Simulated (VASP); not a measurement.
# LuPb with PBE: from relaxation to properties, part 2 of 5

Aim: relax LuPb, then compute properties on the relaxed cell. The cell is invented: it takes the structure of a Materials Project entry for SbPb (space group 225 there), with some of its atoms replaced by other elements, volume scaled by an estimate. It may not be a known or stable phase.

VASP 6.6.1, plane waves and PAW; the level of theory is named at each step.

Still holding for the runs below: The data set Lu_3 holds the 4f electrons frozen in the core, so no f bands or f moments appear. This run has no spin polarisation. Its electron count is odd, so without a moment it is a metal by construction. The k-mesh is coarse for a metal.

So far. Step 3 (Relaxing cell and atoms (PBE)): It ends with forces that vanish by symmetry and a pressure of -0.02 GPa.

The structure was built from a prototype and need not be the compound's stable phase.

## Step 4: Second relaxation

Level of this step: PBE, 4f electrons in the core; plane waves and PAW (Pb_d, Lu_3); invented cell (VASP).

A relaxation keeps the plane waves of the cell it began with, so it is repeated from the new cell, on a basis made for it. The mesh changes with the cell too.

INCAR reads:

```
SYSTEM = LuPb
PREC = Accurate
ENCUT = 400
EDIFF = 1E-06
NELM = 100
ISMEAR = 1
SIGMA = 0.2
LREAL = .FALSE.
ALGO = Normal
GGA = PE
LORBIT = 11
LWAVE = .FALSE.
LCHARG = .FALSE.
IBRION = 2
NSW = 60
ISIF = 3
EDIFFG = -0.01
```

POSCAR reads:

```
LuPb
1.0
    0.0000000000      3.0987266100      3.0987266100
    3.0987266100      0.0000000000      3.0987266100
    3.0987266100      3.0987266100      0.0000000000
Pb Lu
1 1
Direct
    0.0000000000      0.0000000000      0.0000000000
    0.5000000000      0.5000000000      0.5000000000
```

KPOINTS reads:

```
Automatic mesh
0
Gamma
6 6 6
0 0 0
```

PAW data sets: Pb_d and Lu_3 (PBE family, release 64).

Launch:

```bash
$ mpirun -np 1 vasp_std
```

Log:

```text
[... set-up lines as in an earlier step ...]
 entering main loop
       N       E                     dE             d eps       ncg     rms          rms(c)
DAV:   1     0.141361673871E+03    0.14136E+03   -0.97256E+03   727   0.143E+03
DAV:   2    -0.100877186244E+01   -0.14237E+03   -0.14094E+03   734   0.580E+02
DAV:   3    -0.838114340833E+01   -0.73724E+01   -0.70531E+01   769   0.882E+01
DAV:   4    -0.852119899423E+01   -0.14006E+00   -0.13969E+00   622   0.146E+01
DAV:   5    -0.852894630455E+01   -0.77473E-02   -0.77469E-02   753   0.409E+00    0.170E+01
DAV:   6    -0.845264669460E+01    0.76300E-01   -0.14599E-01   785   0.661E+00    0.102E+01
DAV:   7    -0.845223565065E+01    0.41104E-03   -0.19665E-01   723   0.766E+00    0.642E-01
DAV:   8    -0.844990581677E+01    0.23298E-02   -0.25906E-02   685   0.209E+00    0.160E-01
DAV:   9    -0.844985405487E+01    0.51762E-04   -0.10681E-03   729   0.377E-01    0.579E-02
DAV:  10    -0.844987148378E+01   -0.17429E-04   -0.32363E-04   801   0.205E-01    0.916E-02
DAV:  11    -0.844986268658E+01    0.87972E-05   -0.11848E-04   746   0.147E-01    0.235E-02
DAV:  12    -0.844986319409E+01   -0.50750E-06   -0.62325E-06   592   0.248E-02
   1 F= -.84498632E+01 E0= -.84538100E+01  d E =-.844986E+01
 curvature:   0.00 expect dE= 0.000E+00 dE for cont linesearch  0.000E+00
 trial: gam= 0.00000 g(F)=  0.202E-62 g(S)=  0.181E-03 ort = 0.000E+00 (trialstep = 0.100E+01)
 search vector abs. value=  0.181E-03
 bond charge predicted
       N       E                     dE             d eps       ncg     rms          rms(c)
DAV:   1    -0.845242975992E+01   -0.25671E-02   -0.83845E-02   515   0.655E+00    0.314E-01
DAV:   2    -0.845034704103E+01    0.20827E-02   -0.57605E-03   728   0.144E+00    0.107E-01
DAV:   3    -0.844990474955E+01    0.44229E-03   -0.13895E-03   704   0.723E-01    0.212E-02
DAV:   4    -0.844989723824E+01    0.75113E-05   -0.12759E-04   813   0.168E-01    0.165E-02
DAV:   5    -0.844989417505E+01    0.30632E-05   -0.60800E-06   611   0.451E-02    0.444E-03
DAV:   6    -0.844989351549E+01    0.65955E-06   -0.96344E-07   366   0.231E-02
   2 F= -.84498935E+01 E0= -.84538100E+01  d E =-.303214E-04
 trial-energy change:   -0.000030  1 .order   -0.000039   -0.000181    0.000103
 step:   0.5926(harm=  0.6383)  dis= 0.00000  next Energy=    -8.449915 (dE=-0.519E-04)
 bond charge predicted
       N       E                     dE             d eps       ncg     rms          rms(c)
DAV:   1    -0.845032704173E+01   -0.43287E-03   -0.13812E-02   501   0.265E+00    0.127E-01
DAV:   2    -0.844998182439E+01    0.34522E-03   -0.94364E-04   692   0.591E-01    0.432E-02
DAV:   3    -0.844991002015E+01    0.71804E-04   -0.23073E-04   697   0.293E-01    0.865E-03
DAV:   4    -0.844991073073E+01   -0.71058E-06   -0.20586E-05   790   0.704E-02    0.677E-03
DAV:   5    -0.844991169000E+01   -0.95928E-06   -0.85261E-07   338   0.180E-02
   3 F= -.84499117E+01 E0= -.84538412E+01  d E =-.484959E-04
 curvature:  -0.31 expect dE=-0.410E-06 dE for cont linesearch -0.410E-06
 trial: gam=-0.07762 g(F)=  0.941E-60 g(S)=  0.130E-05 ort = 0.154E-04 (trialstep = 0.919E+00)
 search vector abs. value=  0.948E-08
 reached required accuracy - stopping structural energy minimisation
```

Run time: 10 s. Hardware: 1 MPI rank of Intel Xeon 6975P-C (Granite Rapids), shared host; peak memory 0.17 GiB.

OUTCAR, selected parts (step 4):

```text
  LATTYP: Found a face centered cubic cell.
 ALAT       =     6.1974532200

The static configuration has the point symmetry O_h .

 Found     16 irreducible k-points:

   k-points           NKPTS =     16   k-points in BZ     NKDIM =     16   number of bands    NBANDS=     15

   dimension x,y,z NGX =    30 NGY =   30 NGZ =   30
   dimension x,y,z NGXF=    60 NGYF=   60 NGZF=   60

   ENCUT  =  400.0 eV  29.40 Ry    5.42 a.u.   7.15  7.15  7.15*2*pi/ulx,y,z

   NELECT =      23.0000    total number of electrons

 E-fermi :   4.5100

 k-point     1 :       0.0000    0.0000    0.0000
  band No.  band energies     occupation
    ...
      5     -11.6641      2.00000
      6     -11.5736      2.00000
      7     -11.5736      2.00000
      8     -11.5736      2.00000
      9      -5.0679      2.00000
     10       6.4358     -0.00000
     11       6.4358     -0.00000
     12       6.4358     -0.00000
     13       7.2108     -0.00000
     14       7.2108     -0.00000
    ...

 k-point     2 :       0.1667    0.0000    0.0000
  band No.  band energies     occupation
    ...
      6     -11.5699      2.00000
      7     -11.5659      2.00000
      8     -11.5659      2.00000
      9      -4.7511      2.00000
     10       4.2837      2.06785
     11       5.4294     -0.00000
     12       5.4294     -0.00000
     13       6.8625     -0.00000
     14       6.8625     -0.00000
     15       6.9219     -0.00000

  Total        0.0042453      0.0042453      0.0042453     -0.0000000      0.0000000      0.0000000
  in kB        0.1140524      0.1140524      0.1140524     -0.0000000      0.0000000      0.0000000
  external PRESSURE =       0.1140524 kB  Pullay stress =       0.0000000 kB

  energy-cutoff  :      400.00
  volume of cell :       59.64
      direct lattice vectors                 reciprocal lattice vectors
    -0.000000000  3.100943724  3.100943724    -0.161241236  0.161241236  0.161241236
     3.100943724  0.000000000  3.100943724     0.161241236 -0.161241236  0.161241236
     3.100943724  3.100943724  0.000000000     0.161241236  0.161241236 -0.161241236

 POSITION                                       TOTAL-FORCE (eV/Angst)
 -----------------------------------------------------------------------------------
      0.00000      0.00000      0.00000        -0.000000     -0.000000      0.000000
      3.10094      3.10094      3.10094         0.000000      0.000000     -0.000000
 -----------------------------------------------------------------------------------
    total drift:                               -0.000000      0.000000      0.000000

  FREE ENERGIE OF THE ION-ELECTRON SYSTEM (eV)
  ---------------------------------------------------
  free  energy   TOTEN  =        -8.4499116900 eV

  energy  without entropy=       -8.4617001508  energy(sigma->0) =       -8.45384118

 total charge
# of ion       s       p       d       tot
------------------------------------------
    1        1.281   1.152   9.771  12.205
    2        0.369   6.404   0.917   7.691
--------------------------------------------------
tot          1.650   7.556  10.689  19.895

[... 2 parts as in an earlier step ...]

[... 7 further parts left out ...]
```

CONTCAR:

```
LuPb
   1.00000000000000
    -0.0000000000000000    3.1009437238344715    3.1009437238344715
     3.1009437238344715    0.0000000000000000    3.1009437238344715
     3.1009437238344715    3.1009437238344715    0.0000000000000000
  Pb              Lu
     1     1
Direct
     0.0000000000000000    0.0000000000000000    0.0000000000000000
     0.5000000000000000    0.5000000000000000    0.5000000000000000
```

Little changed from the start: no atom moved by 0.005 Å and no cell edge by 0.1 %.

Numbers from this step:

| Quantity | Value |
| --- | --- |
| irreducible k-points | 16 |
| free energy (TOTEN) | -8.450 eV |
| energy at zero smearing | -8.454 eV |
| Fermi energy | 4.51 eV |
| pressure | 0.01141 GPa |
| SCF cycles over all ionic steps | 23 |

It ends with forces that vanish by symmetry and a pressure of 0.01 GPa.

## Step 5: Single point with fields (PBE)

The relaxed cell gets a fresh self-consistent run, on a basis set for its own volume, to fix the density and to check the remaining stress.

Changes to INCAR since step 4:

```diff
@@ -12,6 +12,5 @@
 LWAVE = .FALSE.
-LCHARG = .FALSE.
-IBRION = 2
-NSW = 60
-ISIF = 3
-EDIFFG = -0.01
+LCHARG = .TRUE.
+ISIF = 2
+LELF = .TRUE.
+LVHAR = .TRUE.
```

POSCAR reads:

```
LuPb
1.0
    0.0000000000      3.1009437238      3.1009437238
    3.1009437238      0.0000000000      3.1009437238
    3.1009437238      3.1009437238      0.0000000000
Pb Lu
1 1
Direct
    0.0000000000      0.0000000000      0.0000000000
    0.5000000000      0.5000000000      0.5000000000
```

KPOINTS is that of step 4.

Launch:

```bash
$ mpirun -np 1 vasp_std
```

Log:

```text
[... set-up lines as in an earlier step ...]
 entering main loop
       N       E                     dE             d eps       ncg     rms          rms(c)
DAV:   1     0.143345910674E+03    0.14335E+03   -0.96566E+03   720   0.144E+03
DAV:   2    -0.102863292688E+01   -0.14437E+03   -0.14308E+03   734   0.581E+02
DAV:   3    -0.838680587037E+01   -0.73582E+01   -0.71751E+01   790   0.888E+01
DAV:   4    -0.851956111996E+01   -0.13276E+00   -0.13239E+00   594   0.142E+01
DAV:   5    -0.852984785931E+01   -0.10287E-01   -0.10286E-01   781   0.438E+00    0.170E+01
DAV:   6    -0.845279380422E+01    0.77054E-01   -0.14721E-01   763   0.662E+00    0.102E+01
DAV:   7    -0.845238355857E+01    0.41025E-03   -0.19963E-01   738   0.767E+00    0.651E-01
DAV:   8    -0.844999673366E+01    0.23868E-02   -0.26942E-02   684   0.211E+00    0.179E-01
DAV:   9    -0.844992369500E+01    0.73039E-04   -0.11991E-03   765   0.403E-01    0.611E-02
DAV:  10    -0.844994147537E+01   -0.17780E-04   -0.34259E-04   764   0.221E-01    0.988E-02
DAV:  11    -0.844993169254E+01    0.97828E-05   -0.12483E-04   762   0.155E-01    0.208E-02
DAV:  12    -0.844993254777E+01   -0.85523E-06   -0.68071E-06   548   0.243E-02
   1 F= -.84499325E+01 E0= -.84538612E+01  d E =0.117861E-01
```

The job ended after 6 s (1 MPI rank; peak memory 0.16 GiB).

Parts of OUTCAR (step 5):

```text
   NELECT =      23.0000    total number of electrons

 E-fermi :   4.5099

 k-point     1 :       0.0000    0.0000    0.0000
  band No.  band energies     occupation
    ...
      5     -11.6649      2.00000
      6     -11.5744      2.00000
      7     -11.5744      2.00000
      8     -11.5744      2.00000
      9      -5.0682      2.00000
     10       6.4360     -0.00000
     11       6.4360     -0.00000
     12       6.4360     -0.00000
     13       7.2105     -0.00000
     14       7.2107     -0.00000
    ...

  Total        0.0104497      0.0104497      0.0104497      0.0000000     -0.0000000      0.0000000
  in kB        0.2807388      0.2807388      0.2807388      0.0000000     -0.0000000      0.0000000
  external PRESSURE =       0.2807388 kB  Pullay stress =       0.0000000 kB

 POSITION                                       TOTAL-FORCE (eV/Angst)
 -----------------------------------------------------------------------------------
      0.00000      0.00000      0.00000        -0.000000     -0.000000     -0.000000
      3.10094      3.10094      3.10094         0.000000      0.000000      0.000000
 -----------------------------------------------------------------------------------
    total drift:                               -0.000000      0.000000      0.000000

  FREE ENERGIE OF THE ION-ELECTRON SYSTEM (eV)
  ---------------------------------------------------
  free  energy   TOTEN  =        -8.4499325478 eV

  energy  without entropy=       -8.4617186256  energy(sigma->0) =       -8.45386124

[... 6 parts as in an earlier step ...]

[... 11 further parts left out ...]
```

This step gave:

```
SCF cycles   : 12
Fermi energy : 4.510 eV
pressure     : 0.02807 GPa
```

Valence electrons inside each PAW sphere by angular momentum. Sphere charges, by row:

```csv
atom,s (e),p (e),d (e),tot (e)
Pb1,1.281,1.152,9.771,12.21
Lu2,0.369,6.404,0.917,7.691
```

Valence density in the ac plane of the conventional cell at fractional y = 0.000, with atoms of Pb and Lu within 0.2 Å of it. It is the smooth field of the valence electrons, not physical close to the nuclei.

Ten even steps from '0' (0.1 e/Å³) to '9' (7.5 e/Å³), each cell a mean:
```
85100012431000037
32000001210000013
10000000000000000
00000000000000000
00000000000000000
00000000000000000
21000002331000001
42000015863000013
43100026983000024
32000013652000012
10000001210000001
00000000000000000
00000000000000000
00000000000000000
11000000100000001
53100002321000025
95100013442000138
```
Columns run along a (6.2 Å), rows up along c (6.2 Å), edges of the conventional cell, whose origin can differ from the input's. Atoms in or near the plane, at fractional coordinates: Pb at (0.00, 0.00), Pb at (0.50, 0.50), Lu at (0.50, 0.00), Lu at (0.00, 0.50).

ELF in the ac plane of the conventional cell at fractional y = 0.000, with atoms of Pb and Lu within 0.2 Å of it. It is the smooth field of the valence electrons, not physical close to the nuclei.

Values, 9 rows by 16 columns, each cell a mean:
```
0.22 0.34 0.47 0.45 0.31 0.22 0.27 0.17 0.15 0.25 0.26 0.23 0.43 0.46 0.41 0.25
0.47 0.46 0.43 0.40 0.27 0.16 0.18 0.27 0.30 0.22 0.15 0.21 0.36 0.42 0.45 0.47
0.31 0.26 0.21 0.24 0.32 0.39 0.42 0.45 0.45 0.43 0.41 0.36 0.28 0.21 0.23 0.29
0.23 0.25 0.20 0.21 0.42 0.45 0.45 0.34 0.31 0.40 0.45 0.44 0.30 0.17 0.25 0.25
0.03 0.19 0.33 0.26 0.43 0.48 0.36 0.15 0.19 0.24 0.47 0.46 0.33 0.29 0.29 0.06
0.29 0.26 0.16 0.20 0.40 0.44 0.45 0.41 0.39 0.45 0.44 0.44 0.29 0.14 0.21 0.28
0.35 0.32 0.29 0.28 0.31 0.35 0.38 0.40 0.40 0.39 0.36 0.32 0.28 0.28 0.30 0.34
0.45 0.46 0.44 0.42 0.28 0.13 0.18 0.28 0.31 0.23 0.14 0.19 0.38 0.43 0.45 0.46
0.21 0.28 0.47 0.46 0.32 0.26 0.29 0.11 0.07 0.21 0.30 0.25 0.43 0.47 0.39 0.18
```
Columns run along a (6.2 Å), rows up along c (6.2 Å), edges of the conventional cell, whose origin can differ from the input's. Atoms in or near the plane, at fractional coordinates: Pb at (0.00, 0.00), Pb at (0.50, 0.50), Lu at (0.50, 0.00), Lu at (0.00, 0.50).

Electrostatic potential energy in the ac plane of the conventional cell at fractional y = 0.000, with atoms of Pb and Lu within 0.2 Å of it. With pseudopotentials it is smooth inside the atoms' cores, unlike the true potential.

Values in eV, 9 rows by 16 columns, each cell a mean:
```
-72 -56 -20  -2  -2  -7 -12 -15 -15 -13 -10  -3  -1  -9 -41 -69
-13  -7  -1   2   2  -1  -4  -7  -7  -6  -2   1   2   1  -4 -11
 -5  -3   0   2   2   1  -1  -4  -5  -2   1   2   2   1  -2  -4
-14 -12  -8  -2   0  -5 -29 -55 -59 -42 -13  -1  -1  -6 -11 -13
-17 -15 -11  -5  -2 -14 -55 -80 -81 -71 -29  -3  -2  -9 -13 -16
-12 -10  -6  -1   1  -3 -19 -39 -44 -28  -7   0   0  -4  -9 -12
 -3  -2   1   2   3   2   0  -2  -3  -1   1   2   3   1  -1  -3
-26 -15  -3   1   1  -2  -7  -9 -10  -8  -4   0   1   0  -9 -22
-79 -65 -25  -3  -2  -8 -13 -16 -16 -14 -10  -4  -1 -12 -50 -76
```
Columns run along a (6.2 Å; values clipped at the 3rd and 97th percentile), rows up along c (6.2 Å), edges of the conventional cell, whose origin can differ from the input's. Atoms in or near the plane, at fractional coordinates: Pb at (0.00, 0.00), Pb at (0.50, 0.50), Lu at (0.50, 0.00), Lu at (0.00, 0.50).

In this run the pressure is 0.03 GPa, small enough to go on; single stress components reach 0.03 GPa.

## Step 6: Band structure (PBE)

Levels along the symmetry lines show where the bands peak and cross; KPOINTS_OPT computes them in the converged potential.

Changes to INCAR since step 5:

```diff
@@ -12,5 +12,2 @@
 LWAVE = .FALSE.
-LCHARG = .TRUE.
-ISIF = 2
-LELF = .TRUE.
-LVHAR = .TRUE.
+LCHARG = .FALSE.
```

POSCAR is that of step 5.

KPOINTS is that of step 5.

KPOINTS_OPT reads:

```
Line mode
16
Line-mode
Reciprocal
  0.00000000   0.00000000   0.00000000 GAMMA
  0.50000000   0.00000000   0.50000000 X

  0.50000000   0.00000000   0.50000000 X
  0.50000000   0.25000000   0.75000000 W

  0.50000000   0.25000000   0.75000000 W
  0.37500000   0.37500000   0.75000000 K

  0.37500000   0.37500000   0.75000000 K
  0.00000000   0.00000000   0.00000000 GAMMA

  0.00000000   0.00000000   0.00000000 GAMMA
  0.50000000   0.50000000   0.50000000 L

  0.50000000   0.50000000   0.50000000 L
  0.62500000   0.25000000   0.62500000 U

  0.62500000   0.25000000   0.62500000 U
  0.50000000   0.25000000   0.75000000 W

  0.50000000   0.25000000   0.75000000 W
  0.50000000   0.50000000   0.50000000 L

  0.50000000   0.50000000   0.50000000 L
  0.37500000   0.37500000   0.75000000 K

  0.62500000   0.25000000   0.62500000 U
  0.50000000   0.00000000   0.50000000 X
```

Launch:

```bash
$ mpirun -np 1 vasp_std
```

Log:

```text
[... set-up lines as in an earlier step ...]
 entering main loop
       N       E                     dE             d eps       ncg     rms          rms(c)
[... 12 cycles as in an earlier step ...]
   1 F= -.84499325E+01 E0= -.84538612E+01  d E =0.117861E-01
 Start KPOINTS_OPT (optional k-point list driver)
k-point batch [1-16\160]
       N       E                     dE             ncg
DAV:   1    -0.150512062591E+04   -0.70761E+04      727
DAV:   2    -0.370228128587E+04   -0.21972E+04      734
DAV:   3    -0.381302853248E+04   -0.11075E+03      727
DAV:   4    -0.381722318748E+04   -0.41947E+01      612
DAV:   5    -0.381766244242E+04   -0.43925E+00      780
DAV:   6    -0.381769736037E+04   -0.34918E-01      660
DAV:   7    -0.381770137549E+04   -0.40151E-02      801
DAV:   8    -0.381770224944E+04   -0.87394E-03      451
DAV:   9    -0.381770236979E+04   -0.12035E-03      499
DAV:  10    -0.381770249951E+04   -0.12972E-03      443
DAV:  11    -0.381770251628E+04   -0.16773E-04      492
DAV:  12    -0.381770251881E+04   -0.25262E-05      457
DAV:  13    -0.381770251973E+04   -0.92379E-06      492
[...]
k-point batch [145-160\160]
       N       E                     dE             ncg
DAV:   1    -0.157207020091E+04   -0.12247E+05      720
DAV:   2    -0.377140063579E+04   -0.21993E+04      755
DAV:   3    -0.388492309637E+04   -0.11352E+03      706
DAV:   4    -0.388884628721E+04   -0.39232E+01      614
DAV:   5    -0.388917976165E+04   -0.33347E+00      818
DAV:   6    -0.388918586603E+04   -0.61044E-02      630
DAV:   7    -0.388918615262E+04   -0.28659E-03      802
DAV:   8    -0.388918616248E+04   -0.98640E-05      494
DAV:   9    -0.388918616308E+04   -0.59672E-06      450
```

Run time: 36 s. Hardware: 1 MPI rank; peak memory 0.17 GiB.

OUTCAR, selected parts (step 6):

```text
   NELECT =      23.0000    total number of electrons

 E-fermi :   4.5099

[... 20 parts as in an earlier step ...]

[... 2 further parts left out ...]
```

Spin-orbit coupling is off here; it can split and shift levels that hold much weight on Pb and Lu by tenths of an eV or more.

Electronic bands along the path, in eV, zero at the Fermi level; # counts the bands kept in this run:

```csv
point,#1,#2,#3,#4,#5
Γ,-9.58,1.93,1.93,1.93,2.70
0.53 of the way,-8.68,-1.81,0.67,0.67,0.93
X,-8.03,-2.20,0.39,0.52,0.52
0.53 of the way,-7.91,-2.03,-0.86,-0.81,1.98
W,-7.81,-1.58,-1.58,-1.54,3.11
0.47 of the way,-7.83,-1.90,-1.82,-0.75,2.28
K,-7.85,-2.05,-1.91,-0.09,1.60
0.47 of the way,-8.51,-2.19,-0.51,-0.13,2.55
Γ,-9.58,1.93,1.93,1.93,2.70
0.47 of the way,-8.97,-1.30,0.41,0.41,2.44
L,-7.83,-3.86,-0.55,-0.55,3.30
0.53 of the way,-7.82,-3.28,-1.11,-0.39,2.56
U,-7.85,-2.05,-1.91,-0.09,1.60
0.47 of the way,-7.83,-1.94,-1.84,-0.63,2.16
W,-7.81,-1.58,-1.58,-1.54,3.11
0.47 of the way,-7.82,-3.10,-1.17,-0.51,2.64
L,-7.83,-3.86,-0.55,-0.55,3.30
0.47 of the way,-7.83,-3.41,-1.00,-0.43,2.71
K,-7.85,-2.05,-1.91,-0.09,1.60
jump to U,-7.85,-2.05,-1.91,-0.09,1.60
0.47 of the way,-7.96,-2.12,-0.88,0.28,1.07
X,-8.03,-2.20,0.39,0.52,0.52
```

Of the projections kept (Pb, Lu), the largest for each band there, as a share of the weight inside these atoms' spheres; weight between the spheres isn't counted:

```csv
point,#1,#2,#3,#4,#5
Γ,Pb 0.81,Lu 0.94,Lu 0.94,Lu 0.94,Pb 0.80
X,Pb 0.88,Lu 0.51,Lu 0.90,Pb 0.60,Pb 0.60
W,Pb 0.89,Lu 0.54,Lu 0.54,Lu 0.57,Lu 0.90
K,Pb 0.89,Lu 0.58,Lu 0.53,Lu 0.52,Lu 0.89
Γ,Pb 0.81,Lu 0.94,Lu 0.94,Lu 0.94,Pb 0.80
L,Pb 0.89,Lu 0.59,Lu 0.59,Lu 0.59,Lu 0.98
```

The electronic bands as a text plot (rows in eV, shown from -8.0 to 3.3 only):

```
    3.1 |            **    **           ****      *   *****
    2.6 |                    *    *  ***    *    * ***     *
    2.1 |*          *  * **   *******        *  *           *
    1.7 |***       *    *        * *          **             *
    1.2 | ***     *             *  **                         **
    0.7 | * ******             **    *                          *
    0.2 |       ***           **    * *                       ***
   -0.2 |  *      *     ******         **   ****           ***
   -0.7 |          *   *     * *     *   ***    *   *******    *
   -1.2 |   *       ***    ** *             **   * ***     *
   -1.6 |    *       *** **           *       * ****        ***
   -2.1 |     *******  **    *                 **  *         ****
   -2.6 |                ** *          *      *     *       *
   -3.1 |                  *                 *       *     *
   -3.5 |                               *  **         **  *
   -4.0 |                                **             **
   -4.5 |
   -4.9 |
   -5.4 |
   -5.9 |
   -6.4 |
   -6.8 |
   -7.3 |
   -7.8 |          *********             ***********************
         Γ       X    W  K        Γ      L     U  W     L   K|U X
```

There is no gap at this level.

[end of part 2 of 5]

[Lines on the potential files, build, host, timing and source positions are cut from VASP's logs without a mark.]

[Logs are printed without paths, hosts, clocks, repeated set-up lines and the standing remarks that a program may print on its own settings, such as how far it seeks lower states.]

[Hosts, paths, dates, database ids (printed as entryN), source tags and the programs' standing remarks are cut or masked in the printed files.]

[A measured line is paired with the nearest computed mode of its activity, which favours agreement.]

[In band tables of VASP the shares of atoms and orbitals are scaled to a sum of 1 inside the atoms' spheres.]
